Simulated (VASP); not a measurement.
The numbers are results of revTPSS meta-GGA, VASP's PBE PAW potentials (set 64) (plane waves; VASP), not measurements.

VASP ran on this input.

File POSCAR:
```
Se
1
    2.1511502419    -3.7259014998     0.0000000000
    2.1511502419     3.7259014998     0.0000000000
    0.0000000000     0.0000000000     4.9943385803
Se
3
Direct
  0.0000000000   0.2278154047   0.6666670000
  0.7721845953   0.7721845953   0.0000000000
  0.2278154047   0.0000000000   0.3333330000
```

### KPOINTS
```
Regular mesh
0
G
 6 6 5
```

### INCAR
```
ALGO = Normal
EDIFF = 1E-7
EDIFFG = -0.01
ENCUT = 520
IBRION = 2
ISIF = 4
ISMEAR = 0
LASPH = .TRUE.
LCHARG = .FALSE.
LMAXMIX = 4
LMIXTAU = .TRUE.
LREAL = .FALSE.
LWAVE = .FALSE.
METAGGA = RTPSS
NELM = 100
NSW = 30
PREC = Accurate
SIGMA = 0.05
SYSTEM = Se
```

POTCAR, in this order: Se (PBE.64 set). Program: vasp_std.

The run wrote:

File OSZICAR:
```
       N       E                     dE             d eps       ncg     rms          rms(c)
DAV:   1     0.107568899784E+03    0.10757E+03   -0.73743E+03   702   0.117E+03
DAV:   2     0.168011997205E+02   -0.90768E+02   -0.87264E+02   912   0.189E+02
DAV:   3     0.107331291783E+02   -0.60681E+01   -0.60326E+01   902   0.568E+01
DAV:   4     0.106803174964E+02   -0.52812E-01   -0.52743E-01   792   0.616E+00
DAV:   5     0.106799004474E+02   -0.41705E-03   -0.41703E-03   882   0.540E-01    0.774E+00
DAV:   6     0.124009780337E+02    0.17211E+01   -0.78179E+00   702   0.317E+01    0.410E+00
DAV:   7     0.121836801643E+02   -0.21730E+00   -0.58993E-01   722   0.887E+00    0.174E+00
DAV:   8     0.137471981313E+02    0.15635E+01   -0.19719E+00   702   0.188E+01    0.129E+00
DAV:   9     0.121006444403E+02   -0.16466E+01   -0.13404E+00   702   0.147E+01    0.170E-01
DAV:  10     0.120754235654E+02   -0.25221E-01   -0.34706E-02   787   0.186E+00    0.127E-01
DAV:  11     0.120712783238E+02   -0.41452E-02   -0.31888E-03   782   0.624E-01    0.838E-02
DAV:  12     0.120732715338E+02    0.19932E-02   -0.41745E-03   712   0.599E-01    0.137E-01
DAV:  13     0.120705925416E+02   -0.26790E-02   -0.13662E-03   707   0.382E-01    0.525E-02
DAV:  14     0.120705133171E+02   -0.79225E-04   -0.32627E-05   877   0.618E-02    0.287E-02
DAV:  15     0.120705305380E+02    0.17221E-04   -0.63894E-05   712   0.740E-02    0.145E-02
DAV:  16     0.120704886727E+02   -0.41865E-04   -0.14840E-05   752   0.465E-02    0.773E-03
DAV:  17     0.120704881824E+02   -0.49022E-06   -0.71083E-07   852   0.935E-03    0.539E-03
DAV:  18     0.120704893586E+02    0.11761E-05   -0.21138E-06   722   0.116E-02    0.352E-03
DAV:  19     0.120704891599E+02   -0.19869E-06   -0.32392E-07   777   0.431E-03    0.235E-03
DAV:  20     0.120704891946E+02    0.34750E-07   -0.18389E-08   396   0.140E-03
   1 F= 0.12070489E+02 E0= 0.12070489E+02  d E =0.120705E+02
       N       E                     dE             d eps       ncg     rms          rms(c)
DAV:   1     0.120667558662E+02   -0.37333E-02   -0.69441E-01   702   0.516E+00    0.490E-01
DAV:   2     0.120617741468E+02   -0.49817E-02   -0.34925E-02   847   0.128E+00    0.115E-01
DAV:   3     0.120618118345E+02    0.37688E-04   -0.55839E-04   797   0.192E-01    0.771E-02
DAV:   4     0.120618306186E+02    0.18784E-04   -0.42380E-04   737   0.151E-01    0.261E-02
DAV:   5     0.120618733495E+02    0.42731E-04   -0.12420E-04   712   0.973E-02    0.156E-02
DAV:   6     0.120618036469E+02   -0.69703E-04   -0.49766E-05   712   0.732E-02    0.856E-03
DAV:   7     0.120617862083E+02   -0.17439E-04   -0.40495E-06   792   0.206E-02    0.355E-03
DAV:   8     0.120617854889E+02   -0.71936E-06   -0.65634E-07   767   0.787E-03    0.762E-04
DAV:   9     0.120617853257E+02   -0.16319E-06   -0.52199E-07   732   0.680E-03    0.494E-04
DAV:  10     0.120617851401E+02   -0.18560E-06   -0.41839E-08   401   0.214E-03    0.331E-04
DAV:  11     0.120617851369E+02   -0.32136E-08   -0.13307E-08   366   0.120E-03
   2 F= 0.12061785E+02 E0= 0.12061785E+02  d E =-.870406E-02
       N       E                     dE             d eps       ncg     rms          rms(c)
DAV:   1     0.120619542330E+02    0.16909E-03   -0.12010E-01   702   0.215E+00    0.203E-01
DAV:   2     0.120610754617E+02   -0.87877E-03   -0.60294E-03   842   0.534E-01    0.462E-02
DAV:   3     0.120610823217E+02    0.68599E-05   -0.92438E-05   797   0.787E-02    0.307E-02
DAV:   4     0.120610875100E+02    0.51883E-05   -0.72553E-05   742   0.625E-02    0.103E-02
DAV:   5     0.120610939070E+02    0.63970E-05   -0.20987E-05   712   0.398E-02    0.638E-03
DAV:   6     0.120610825801E+02   -0.11327E-04   -0.81765E-06   712   0.296E-02    0.350E-03
DAV:   7     0.120610799343E+02   -0.26458E-05   -0.70810E-07   792   0.864E-03    0.148E-03
DAV:   8     0.120610797591E+02   -0.17517E-06   -0.10314E-07   536   0.316E-03    0.364E-04
DAV:   9     0.120610798066E+02    0.47469E-07   -0.88670E-08   406   0.285E-03
   3 F= 0.12061080E+02 E0= 0.12061080E+02  d E =-.940939E-02
       N       E                     dE             d eps       ncg     rms          rms(c)
DAV:   1     0.120610809516E+02    0.11925E-05   -0.55226E-04   712   0.146E-01    0.138E-02
DAV:   2     0.120610762084E+02   -0.47432E-05   -0.27582E-05   837   0.361E-02    0.311E-03
DAV:   3     0.120610759535E+02   -0.25495E-06   -0.41612E-07   802   0.526E-03    0.205E-03
DAV:   4     0.120610757905E+02   -0.16297E-06   -0.32612E-07   692   0.421E-03    0.642E-04
DAV:   5     0.120610757821E+02   -0.84233E-08   -0.88494E-08   476   0.259E-03
   4 F= 0.12061076E+02 E0= 0.12061076E+02  d E =-.941341E-02
       N       E                     dE             d eps       ncg     rms          rms(c)
DAV:   1     0.120606216686E+02   -0.45412E-03   -0.15644E-02   707   0.766E-01    0.721E-02
DAV:   2     0.120607911071E+02    0.16944E-03   -0.43615E-04   832   0.146E-01    0.355E-02
DAV:   3     0.120607752745E+02   -0.15833E-04   -0.14710E-04   782   0.949E-02    0.134E-02
DAV:   4     0.120607786544E+02    0.33798E-05   -0.37407E-05   727   0.551E-02    0.511E-03
DAV:   5     0.120607716114E+02   -0.70429E-05   -0.22437E-05   712   0.423E-02    0.472E-03
DAV:   6     0.120607607402E+02   -0.10871E-04   -0.55254E-06   712   0.219E-02    0.106E-03
DAV:   7     0.120607604367E+02   -0.30353E-06   -0.32858E-07   826   0.547E-03    0.106E-03
DAV:   8     0.120607603924E+02   -0.44305E-07   -0.51252E-09   371   0.648E-04
   5 F= 0.12060760E+02 E0= 0.12060760E+02  d E =-.315390E-03
       N       E                     dE             d eps       ncg     rms          rms(c)
DAV:   1     0.120599338060E+02   -0.82663E-03   -0.64818E-02   707   0.156E+00    0.147E-01
DAV:   2     0.120606293035E+02    0.69550E-03   -0.18066E-03   827   0.297E-01    0.721E-02
DAV:   3     0.120605628722E+02   -0.66431E-04   -0.60429E-04   777   0.192E-01    0.271E-02
DAV:   4     0.120605783337E+02    0.15462E-04   -0.15269E-04   727   0.111E-01    0.104E-02
DAV:   5     0.120605491634E+02   -0.29170E-04   -0.90378E-05   712   0.851E-02    0.957E-03
DAV:   6     0.120605076195E+02   -0.41544E-04   -0.22765E-05   712   0.447E-02    0.221E-03
DAV:   7     0.120605053597E+02   -0.22598E-05   -0.13802E-06   827   0.112E-02    0.216E-03
DAV:   8     0.120605052213E+02   -0.13833E-06   -0.21539E-08   461   0.136E-03    0.188E-03
DAV:   9     0.120605050281E+02   -0.19320E-06   -0.38287E-07   677   0.584E-03    0.391E-04
DAV:  10     0.120605046372E+02   -0.39097E-06   -0.67186E-08   371   0.320E-03    0.189E-04
DAV:  11     0.120605048022E+02    0.16502E-06   -0.11830E-08   366   0.127E-03    0.192E-04
DAV:  12     0.120605047054E+02   -0.96730E-07   -0.34797E-09   366   0.662E-04
   6 F= 0.12060505E+02 E0= 0.12060505E+02  d E =-.571077E-03
```

OUTCAR:
```
------------------------ aborting loop because EDIFF is reached ----------------------------------------
  FORCE on cell =-STRESS in cart. coord.  units (eV):
  Direction    XX          YY          ZZ          XY          YZ          ZX
  --------------------------------------------------------------------------------------
  Total        0.1359591      0.1359591      0.1368198      0.0000000      0.0000000      0.0000000
  in kB        2.7208771      2.7208770      2.7381003      0.0000000      0.0000000      0.0000000
  external PRESSURE =       2.7266182 kB  Pullay stress =       0.0000000 kB
  volume of cell :       80.06
      direct lattice vectors                 reciprocal lattice vectors
     2.136971149 -3.701342590 -0.000000000     0.233976018 -0.135086117  0.000000000
     2.136971149  3.701342590  0.000000000     0.233976018  0.135086117 -0.000000000
     0.000000000  0.000000000  5.060834681     0.000000000 -0.000000000  0.197595864
 POSITION                                       TOTAL-FORCE (eV/Angst)
 -----------------------------------------------------------------------------------
      2.63218     -2.84361      3.37389         0.000285      0.000494      0.000000
      3.28352      0.00000      0.00000        -0.000571     -0.000000     -0.000000
      2.63218      2.84361      1.68694         0.000285     -0.000494     -0.000000
 -----------------------------------------------------------------------------------
    total drift:                               -0.000217     -0.000436      0.000008
  FREE ENERGIE OF THE ION-ELECTRON SYSTEM (eV)
  ---------------------------------------------------
  free  energy   TOTEN  =        12.0605047054 eV

  energy  without entropy=       12.0605047054  energy(sigma->0) =       12.06050471

 reached required accuracy - stopping structural energy minimisation
```
(Selected blocks of OUTCAR.)

File CONTCAR:
```
Se
   1.00000000000000
     2.1369711492125711   -3.7013425903277639   -0.0000000000000000
     2.1369711492125711    3.7013425903277639    0.0000000000000000
     0.0000000000000000    0.0000000000000000    5.0608346813466571
  Se
     3
Direct
     0.9999999999999412    0.2317344474129406    0.6666669999999968
     0.7682655525871185    0.7682655525871185    0.0000000000000000
     0.2317344474129406    0.9999999999999412    0.3333330000000032
```

**OUTCAR**
```
 val. band max:        2.6142742612   @ k =  -0.1667   0.5000   0.4000

 cond. band min:       3.9559201325   @ k =   0.0000   0.0000   0.4000


 Fermi energy:         2.8590588000

 k-point     1 :       0.0000    0.0000    0.0000
  band No.  band energies     occupation
      1     -13.1973      2.00000
      2      -9.1319      2.00000
      3      -9.1318      2.00000
      4      -0.9409      2.00000
      5      -0.9405      2.00000
      6      -0.9405      2.00000
      7       0.7087      2.00000
      8       0.7087      2.00000
      9       2.2407      2.00000
     10       4.5260      0.00000
     11       4.5260      0.00000
     12       4.9675      0.00000
     13       9.2067      0.00000

 k-point     2 :       0.1667    0.0000    0.0000
  band No.  band energies     occupation
      1     -13.0670      2.00000
      2      -9.2313      2.00000
      3      -9.1134      2.00000
      4      -1.7983      2.00000
      5      -1.3339      2.00000
      6      -0.7903      2.00000
      7       0.7936      2.00000
      8       1.1773      2.00000
      9       2.0344      2.00000
     10       4.4446      0.00000
     11       4.5450      0.00000
     12       5.1890      0.00000
     13       9.0021      0.00000

 k-point     3 :       0.3333   -0.0000    0.0000
  band No.  band energies     occupation
      1     -12.7631      2.00000
      2      -9.5077      2.00000
      3      -9.0744      2.00000
      4      -2.3937      2.00000
      5      -1.8055      2.00000
      6      -0.9375      2.00000
      7       0.3657      2.00000
      8       1.0571      2.00000
      9       1.7516      2.00000
     10       4.5802      0.00000
     11       4.8529      0.00000
     12       6.1264      0.00000
     13       8.1850      0.00000

 k-point     4 :       0.5000   -0.0000    0.0000
  band No.  band energies     occupation
      1     -12.5791      2.00000
      2      -9.6954      2.00000
      3      -9.0539      2.00000
...
```

Without a dispersion term in the relaxation, distances and binding between the weakly bound layers, chains or molecules are unreliable, and so is what depends on them.

The compound is Se in the trig structure. This cell is one point of a volume scan, at 0.97 of the reference volume. Symmetry was kept, so distortions that lower it aren't found.
